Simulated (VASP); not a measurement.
# CuSi62 (a cell with a defect) in VASP: single point with PBEsol

Aim: the single point of CuSi62 (a cell with a defect) with PBEsol.

Program: VASP 6.6.1. These are calculated values, not measurements. Logs are shortened: lines on timing, memory, paths and dates and some standing lists are left out, and cuts for length are marked.

### Step 1. The cell of the first run

The cell holds a defect, 63 atoms: a = 10.866 Å, b = 10.866 Å, c = 10.866 Å, α = 90.00°, β = 90.00°, γ = 90.00°.

### Step 2. Single point, PBEsol

INCAR

```
PREC     = Accurate       # precision mode
ENCUT    = 520            # plane-wave cutoff, eV
EDIFF    = 1E-6           # SCF threshold, eV
ISMEAR   = -1             # smearing method
SIGMA    = 0.05           # smearing width, eV
LREAL    = Auto         
LASPH    = T              # aspherical terms in the spheres
NELM     = 120            # most SCF steps
ALGO     = Normal         # electronic algorithm
ISIF     = 2              # what is computed and relaxed
LWAVE    = F              # write WAVECAR
LCHARG   = F              # write CHGCAR
GGA      = PS             # functional
NBANDS   = 166            # bands
NELECT   = 258.0        
ISYM     = 0            
GGA_COMPAT= F
```

KPOINTS

```
Automatic mesh
0
Gamma
  1 1 1
  0.25 0.25 0.25
```

POSCAR

```
CuSi62
1.0
   10.8655790000      0.0000000000      0.0000000000
    0.0000000000     10.8655790000      0.0000000000
    0.0000000000      0.0000000000     10.8655790000
Si Cu
62 1
Direct
    0.9987920000      0.9989960000      0.9986960000
    0.9968320000      0.9967100000      0.5000490000
    0.9959050000      0.4998080000      0.9958340000
    0.9976390000      0.5001020000      0.4989580000
    0.5002020000      0.9966380000      0.9967110000
    0.4973420000      0.0020530000      0.4972130000
    0.4991380000      0.5001420000      0.9974290000
    0.1238320000      0.1239660000      0.1237350000
    0.1258490000      0.1263580000      0.6223720000
    0.1266890000      0.6231310000      0.1265830000
    0.1249670000      0.6228590000      0.6234910000
    0.6224140000      0.1263810000      0.1257750000
    0.6252440000      0.1209390000      0.6251920000
    0.6234960000      0.6228250000      0.1249740000
    0.2510480000      0.2506120000      0.0021820000
    0.2575230000      0.2602340000      0.5025550000
    0.2490620000      0.7505740000      0.9960460000
    0.2513890000      0.7480850000      0.4982870000
    0.7500750000      0.2501910000      0.9982270000
    0.7486440000      0.2481350000      0.5007100000
    0.7477910000      0.7452900000      0.9943970000
    0.7252310000      0.7346280000      0.5043030000
    0.3747750000      0.3776940000      0.1279480000
    0.3974290000      0.3883640000      0.6182120000
    0.3725060000      0.8728190000      0.1242210000
    0.3740170000      0.8747680000      0.6216700000
    0.8735440000      0.3724130000      0.1264000000
    0.8711730000      0.3748970000      0.6241370000
    0.8715400000      0.8723280000      0.1202100000
    0.8651110000      0.8628480000      0.6198110000
    0.2498200000      0.0015770000      0.2497390000
    0.2483120000      0.9988960000      0.7497610000
    0.2598960000      0.5085370000      0.2597470000
    0.2538570000      0.4983320000      0.7448600000
    0.7498530000      0.9988680000      0.2481690000
    0.7485960000      0.9942870000      0.7485830000
    0.7449700000      0.4983860000      0.2538740000
    0.7240080000      0.5042660000      0.7236990000
    0.3740280000      0.1287510000      0.3738430000
    0.3726850000      0.1240080000      0.8742590000
    0.3984910000      0.6187080000      0.3986280000
    0.3776690000      0.6246050000      0.8685530000
    0.8742880000      0.1240020000      0.3725850000
    0.8727960000      0.1214350000      0.8727120000
    0.8687530000      0.6246400000      0.3776120000
    0.8626920000      0.6143810000      0.8626390000
    0.0022410000      0.2505820000      0.2509160000
    0.9983590000      0.2501740000      0.7499940000
    0.9961480000      0.7505820000      0.2488960000
    0.9945280000      0.7453230000      0.7478020000
    0.5028430000      0.2603150000      0.2574490000
    0.5007750000      0.2481380000      0.7485110000
    0.4983670000      0.7480190000      0.2514460000
    0.5043330000      0.7345470000      0.7249160000
    0.1280160000      0.3776660000      0.3745680000
    0.1264640000      0.3723980000      0.8735230000
    0.1242430000      0.8728340000      0.3724070000
    0.1203480000      0.8723590000      0.8714840000
    0.6183650000      0.3884350000      0.3975150000
    0.6242520000      0.3749460000      0.8709490000
    0.6217870000      0.8747540000      0.3739860000
    0.6197300000      0.8627450000      0.8649700000
    0.5612740000      0.5615020000      0.5611370000
```

Potentials or basis: VASP PAW PBE potentials, release 64 (Si, Cu).

Launch:

```bash
$ cat potpaw_PBE.64/Si/POTCAR potpaw_PBE.64/Cu/POTCAR > POTCAR
$ mpirun -np 1 vasp_std > vasp.out
```

OUTCAR:

```text
PREC = Accurate
   ENCUT = 520
   EDIFF = 1E-6
   ISMEAR = -1
   LREAL = Auto
   LASPH = T
   NELM = 120
   ISIF = 2
   GGA = PS
   NELECT = 258.0
   ISYM = 0

 ion  position               nearest neighbor table
   1  0.999  0.999  0.999-  44 2.35   8 2.35  58 2.36  29 2.36
   2  0.997  0.997  0.500-  43 2.37  57 2.38   9 2.39  30 2.42
   3  0.996  0.500  0.996-  56 2.39  27 2.39  46 2.40  10 2.42
   4  0.998  0.500  0.499-  11 2.35  45 2.35  28 2.36  55 2.37
   5  0.500  0.997  0.997-  40 2.37  25 2.38  12 2.39  62 2.42
   6  0.497  0.002  0.497-  39 2.34  13 2.35  61 2.35  26 2.35
[... 54 lines left out ...]
  61  0.622  0.875  0.374-  53 2.34   6 2.35  22 2.36  35 2.37
  62  0.620  0.863  0.865-  21 2.35  36 2.37  54 2.41   5 2.42
  63  0.561  0.562  0.561-  41 2.58  38 2.58  59 2.66  54 2.66  24 2.66  22 2.66

IMPORTANT INFORMATION: All symmetrisations will be switched off!
NOSYMM: (Re-)initialisation of all symmetry stuff for point group C_1.

----------------------------------------------------------------------------------------

                                     Primitive cell

  volume of cell :    1282.7990

  direct lattice vectors                    reciprocal lattice vectors
    10.865579000  0.000000000  0.000000000     0.092033752  0.000000000  0.000000000
     0.000000000 10.865579000  0.000000000     0.000000000  0.092033752  0.000000000
     0.000000000  0.000000000 10.865579000     0.000000000  0.000000000  0.092033752

  length of vectors
    10.865579000 10.865579000 10.865579000     0.092033752  0.092033752  0.092033752

  position of ions in fractional coordinates (direct lattice)
     0.998792000  0.998996000  0.998696000
     0.996832000  0.996710000  0.500049000
     0.995905000  0.499808000  0.995834000
     0.997639000  0.500102000  0.498958000
     0.500202000  0.996638000  0.996711000
     0.497342000  0.002053000  0.497213000
[... 55 lines left out ...]
     0.619730000  0.862745000  0.864970000
     0.561274000  0.561502000  0.561137000

  ion indices of the primitive-cell ions
   primitive index   ion index
                 1           1
                 2           2
                 3           3
                 4           4
                 5           5
                 6           6
[... 55 lines left out ...]
                62          62
                63          63

----------------------------------------------------------------------------------------

 KPOINTS: Automatic mesh

Automatic generation of k-mesh.
 Grid dimensions read from file:
 generate k-points for:    1    1    1

 Generating k-lattice:

  Cartesian coordinates                     Fractional coordinates (reciprocal lattice)
     0.092033752  0.000000000  0.000000000     1.000000000  0.000000000  0.000000000
     0.000000000  0.092033752  0.000000000     0.000000000  1.000000000  0.000000000
     0.000000000  0.000000000  0.092033752     0.000000000  0.000000000  1.000000000

  Length of vectors
     0.092033752  0.092033752  0.092033752

  Shift w.r.t. Gamma in fractional coordinates (k-lattice)
     0.250000000  0.250000000  0.250000000

 Subroutine IBZKPT returns following result:
 ===========================================

 Found      4 irreducible k-points:

 Following reciprocal coordinates:
            Coordinates               Weight
  0.250000  0.250000  0.250000      2.000000
 -0.250000  0.250000  0.250000      2.000000
 -0.250000 -0.250000  0.250000      2.000000
  0.250000 -0.250000  0.250000      2.000000
   k-points           NKPTS =      4   k-points in BZ     NKDIM =      4   number of bands    NBANDS=    166
   number of dos      NEDOS =    301   number of ions     NIONS =     63
   total plane-waves  NPLWV = 592704
   dimension x,y,z NGX =    84 NGY =   84 NGZ =   84
   dimension x,y,z NGXF=   168 NGYF=  168 NGZF=  168
   ions per type =              62   1
   NGX,Y,Z   is equivalent  to a cutoff of  12.85, 12.85, 12.85 a.u.
   NGXF,Y,Z  is equivalent  to a cutoff of  25.70, 25.70, 25.70 a.u.
 SYSTEM =  unknown system
   PREC   = accura    normal or accurate (medium, high low for compatibility)
   ISTART =      0    job   : 0-new  1-cont  2-samecut
   ICHARG =      2    charge: 1-file 2-atom 10-const
   ISPIN  =      1    spin polarized calculation?
   LNONCOLLINEAR =      F non collinear calculations
   LSORBIT =      F    spin-orbit coupling
   LASPH  =      T    aspherical Exc in radial PAW
   ENCUT  =  520.0 eV  38.22 Ry    6.18 a.u.  20.20 20.20 20.20*2*pi/ulx,y,z
   NELM   =    120;   NELMIN=  2; NELMDL= -5     # of ELM steps
   EDIFF  = 0.1E-05   stopping-criterion for ELM
   LREAL  =      T    real-space projection
   EDIFFG = 0.1E-04   stopping-criterion for IOM
   NSW    =      0    number of steps for IOM
   IBRION =     -1    ionic relax: 0-MD 1-quasi-New 2-CG
   NFREE  =      0    steps in history (QN), initial steepest desc. (CG)
   ISIF   =      2    stress and relaxation
   ISYM   =      0    0-nonsym 1-usesym 2-fastsym
   POTIM  = 0.5000    time-step for ionic-motion
   TEBEG  =    0.0;   TEEND  =   0.0 temperature during run
   PSTRESS=    0.0 pullay stress
   NELECT =     258.0000    total number of electrons
   NUPDOWN=      -1.0000    fix difference up-down
   EMIN   =  10.00;   EMAX   =-10.00  energy-range for DOS
   EFERMI =   0.00;   METHOD = LEGACY
   ISMEAR =    -1;   SIGMA  =   0.05  broadening in eV -4-tet -1-fermi 0-gaus
   EFERMI_NEDOS =   21; number of points for ismear=-14 and -15
   IALGO  =     38    algorithm
   IMIX   =      4    mixing-type and parameters
     AMIX     =   0.40;   BMIX     =  1.00
     AMIX_MAG =   1.60;   BMIX_MAG =  1.00
  volume/ion in A,a.u.               =      20.36       137.41
  Fermi-wavevector in a.u.,A,eV,Ry     =   0.959169  1.812567 12.517434  0.920005
  Thomas-Fermi vector in A             =   2.088341
   LORBIT       =      0    0 simple, 1 ext, 2 COOP (PROOUT), +10 PAW based schemes
   GGA     = PS    functional components
   LHFCALC =     F    Hartree Fock is set to
   AEXX    =    0.0000 exact exchange contribution
   IVDW    =     0    specifies the selected vdW correction
   LEPSILON=     F    determine dielectric tensor
   LRPA    =     F    only Hartree local field effects (RPA)
 non-spin polarized calculation
  energy-cutoff  :      520.00
  volume of cell :     1282.80
 maximum number of plane-waves:     34484
 NGX is ok and might be reduce to    84
   NGX = 41   NGY = 41   NGZ = 41

 number of electron     258.0000000 magnetization

 Free energy of the ion-electron system (eV)
  ---------------------------------------------------
  ext. energy  EPLUGINS =         0.00000000
  ---------------------------------------------------
  free energy    TOTEN  =      -362.03019457 eV

  energy without entropy =     -361.91549417  energy(sigma->0) =     -361.97284437

 E-fermi :   5.2967     XC(G=0):  -9.5076

 val. band max:        5.2697595076   @ k =  -0.2500   0.2500   0.2500
 cond. band min:       5.3234195501   @ k =   0.2500  -0.2500   0.2500
 fundamental gap:      0.0536600425
 Fermi energy:         5.2967102410

 k-point     1 :       0.2500    0.2500    0.2500
  band No.  band energies     occupation
      1      -6.0553      2.00000
      2      -5.5525      2.00000
      3      -5.5422      2.00000
      4      -5.4745      2.00000
      5      -5.0382      2.00000
      6      -5.0361      2.00000
[... 133 lines left out ...]
    140       7.3807      0.00000
    141       7.4606      0.00000

 k-point     2 :      -0.2500    0.2500    0.2500
  band No.  band energies     occupation
      1      -6.0575      2.00000
      2      -5.5490      2.00000
      3      -5.5226      2.00000
      4      -5.4880      2.00000
      5      -5.0413      2.00000
      6      -5.0143      2.00000
[... 133 lines left out ...]
    140       7.3238      0.00000
    141       7.3800      0.00000

 k-point     3 :      -0.2500   -0.2500    0.2500
  band No.  band energies     occupation
      1      -6.0575      2.00000
      2      -5.5493      2.00000
      3      -5.5226      2.00000
      4      -5.4877      2.00000
      5      -5.0414      2.00000
      6      -5.0142      2.00000
[... 133 lines left out ...]
    140       7.3256      0.00000
    141       7.3802      0.00000

 k-point     4 :       0.2500   -0.2500    0.2500
  band No.  band energies     occupation
      1      -6.0572      2.00000
      2      -5.5418      2.00000
      3      -5.5262      2.00000
      4      -5.4931      2.00000
      5      -5.0388      2.00000
      6      -5.0195      2.00000
[... 133 lines left out ...]
    140       7.2776      0.00000
    141       7.4154      0.00000
 [bands above 141 left out]

------------------------ aborting loop because EDIFF is reached ----------------------------------------

  FORCE on cell =-STRESS in cart. coord.  units (eV):
  Direction    XX          YY          ZZ          XY          YZ          ZX
  --------------------------------------------------------------------------------------
  -------------------------------------------------------------------------------------
  Total      -29.9218781    -27.6452089    -29.9675187     -2.8336579     -2.7109645      1.5893041
  in kB      -37.3715242    -34.5280330    -37.4285279     -3.5391533     -3.3859130      1.9849930
  external PRESSURE =     -36.4426950 kB  Pullay stress =       0.0000000 kB

 VOLUME and BASIS-vectors are now :
 -----------------------------------------------------------------------------
  energy-cutoff  :      520.00
  volume of cell :     1282.80
      direct lattice vectors                 reciprocal lattice vectors
    10.865579000  0.000000000  0.000000000     0.092033752  0.000000000  0.000000000
     0.000000000 10.865579000  0.000000000     0.000000000  0.092033752  0.000000000
     0.000000000  0.000000000 10.865579000     0.000000000  0.000000000  0.092033752

 POSITION                                       TOTAL-FORCE (eV/Angst)
 -----------------------------------------------------------------------------------
     10.85245     10.85467     10.85141        -0.022796     -0.050831     -0.021176
     10.83116     10.82983      5.43332        -0.010795     -0.105743     -0.077595
     10.82108      5.43070     10.82031         0.124074     -0.214940      0.124394
     10.83993      5.43390      5.42147        -0.012864     -0.107260     -0.032334
      5.43498     10.82905     10.82984        -0.088229     -0.101005     -0.003750
      5.40391      0.02231      5.40251         0.019539     -0.090970      0.024275
[... 55 lines left out ...]
      6.73373      9.37422      9.39840         0.023092      0.117110     -0.059728
      6.09857      6.10104      6.09708         0.001078     -0.001914      0.002812
 -----------------------------------------------------------------------------------
    total drift:                               -0.015633      0.005678     -0.007980

  FREE ENERGIE OF THE ION-ELECTRON SYSTEM (eV)
  ---------------------------------------------------
  free  energy   TOTEN  =      -362.0301945718 eV

  energy  without entropy=     -361.9154941737  energy(sigma->0) =     -361.97284437
```

Run time: 47 min. Hardware: 1 thread of Intel Xeon Platinum 8375C at 2.90GHz (Ice Lake), shared host; peak memory 1.4 GiB.

Results:

```
Free energy   : -362.0302 eV
Largest force : 0.296 eV/Å
```

Forces on the atoms (eV/Å):
```
Si  -0.023 -0.051 -0.021
Si  -0.011 -0.106 -0.078
Si   0.124 -0.215  0.124
Si  -0.013 -0.107 -0.032
Si  -0.088 -0.101 -0.004
Si   0.020 -0.091  0.024
Si  -0.041 -0.110 -0.009
Si   0.022  0.051  0.021
Si   0.007  0.102  0.076
Si  -0.124  0.218 -0.126
Si   0.014  0.107  0.029
Si   0.086  0.098  0.001
Si  -0.020  0.091 -0.025
Si   0.036  0.110  0.010
Si  -0.033 -0.041  0.012
Si   0.056 -0.119 -0.008
Si   0.027 -0.238 -0.053
Si  -0.035 -0.069 -0.069
Si  -0.085 -0.090 -0.061
Si   0.043 -0.053 -0.081
Si   0.007 -0.085  0.041
Si   0.113 -0.265  0.055
Si  -0.003  0.082 -0.040
Si  -0.115  0.263 -0.059
Si   0.089  0.089  0.065
Si  -0.045  0.056  0.083
Si  -0.028  0.237  0.047
Si   0.036  0.067  0.066
Si   0.034  0.044 -0.012
Si  -0.055  0.118  0.014
Si  -0.033 -0.111 -0.035
Si  -0.024 -0.066 -0.089
Si   0.109 -0.246  0.112
Si  -0.023 -0.182  0.087
Si  -0.092 -0.066 -0.023
Si   0.036 -0.135  0.038
Si   0.088 -0.184 -0.027
Si   0.087  0.003  0.098
Si  -0.039  0.132 -0.040
Si   0.095  0.066  0.023
Si  -0.085  0.000 -0.096
Si  -0.087  0.187  0.030
Si   0.025  0.067  0.092
Si   0.037  0.112  0.036
Si   0.028  0.185 -0.089
Si  -0.112  0.249 -0.115
Si   0.007 -0.040 -0.034
Si  -0.063 -0.092 -0.081
Si  -0.052 -0.238  0.029
Si   0.034 -0.085  0.008
Si  -0.019 -0.118  0.061
Si  -0.085 -0.050  0.045
Si  -0.077 -0.069 -0.034
Si   0.055 -0.266  0.117
Si  -0.033  0.082 -0.006
Si   0.047  0.237 -0.029
Si   0.066  0.091  0.085
Si  -0.008  0.044  0.035
Si  -0.059  0.265 -0.118
Si   0.072  0.066  0.035
Si   0.088  0.054 -0.048
Si   0.023  0.117 -0.060
Cu   0.001 -0.002  0.003
```

Caveat: the cell carries a net charge on a neutralising background, which shifts energy and pressure; the cell is charged against a uniform background, so pressure and absolute levels hang on convention; the PAW data sets were made with another functional, which shifts forces and pressure a little.
